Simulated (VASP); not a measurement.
Consider the following.

```
CELL_PARAMETERS angstrom
      1.82839    -3.16686     0.00000
      1.82839     3.16686     0.00000
      0.00000     0.00000     5.64381
ATOMIC_POSITIONS crystal
  Y  0.31966 0.65299 0.25000
  Y  0.66667 0.33333 0.75000
```

The numbers are results of PBE GGA, VASP's PBE PAW potentials (set 64) (plane waves; VASP), not measurements. Settings: 480 eV cut-off, 10×10×6 Γ-centred mesh, first-order Methfessel-Paxton smearing of 0.10 eV, potentials Y_sv.

Task: Give the force on each atom (eV/Å).

Result: 
```json
[
 {"atom": "Y1", "Fx": "0.072", "Fy": "-0.004", "Fz": "0.000"},
 {"atom": "Y2", "Fx": "-0.072", "Fy": "0.004", "Fz": "0.000"}
]
```

Task: Give the stress tensor in GPa (positive for a compressed cell).

Result: 
```
 0.02  -0.19   0.00
-0.19   0.00   0.00
 0.00   0.00   0.04
```
The pressure is its mean diagonal, 0.02 GPa.

The compound is Y in the hcp structure. This cell was strained or had an atom moved on purpose.
